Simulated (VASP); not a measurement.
A convergence study with VASP on Ba (space group Im-3m): a few settings are varied, all else stays as given below, so the limit is that of these other settings.

```yaml
crystal:
  lattice:
    - [-2.49745, 2.49745, 2.49745]
    - [2.49745, -2.49745, 2.49745]
    - [2.49745, 2.49745, -2.49745]
  atoms:
    - { symbol: Ba, position: [0.00000, 0.00000, 0.00000] }
```

Level of theory: PBE GGA, VASP's PBE PAW potentials (set 64) (plane waves; VASP). The last row used: 300 eV cut-off, 9×9×9 Γ-centred mesh, Gaussian smearing of 0.10 eV, potentials Ba_sv.

| setting | E (eV/atom) | pressure (GPa) | irreducible k-points |
|---|---|---|---|
| NBANDS = 5 | (withheld) | (withheld) | 35 |
| NBANDS = 6 | -1.9061 | 0.20 | 35 |
| NBANDS = 7 | -1.9061 | 0.20 | 35 |
| NBANDS = 8 | -1.9061 | 0.20 | 35 |
| NBANDS = 9 | -1.9061 | 0.20 | 35 |
| NBANDS = 11 | -1.9061 | 0.21 | 35 |
| NBANDS = 15 | -1.9061 | 0.20 | 35 |
| NBANDS = 21 | -1.9061 | 0.20 | 35 |
| NBANDS = 37 | -1.9061 | 0.20 | 35 |

Complete the blanks.

- NBANDS = 5, E (eV/atom): -1.8586
- NBANDS = 5, pressure (GPa): 0.63

VASP warned of too few bands at NBANDS = 5; NBANDS = 6.

Left out are rungs that failed or repeat a setting and relaxations that didn't move; long series are thinned to 24 rows.

The structure is a typed Ba crystal (space group no. 229). The cell was not relaxed at this level.
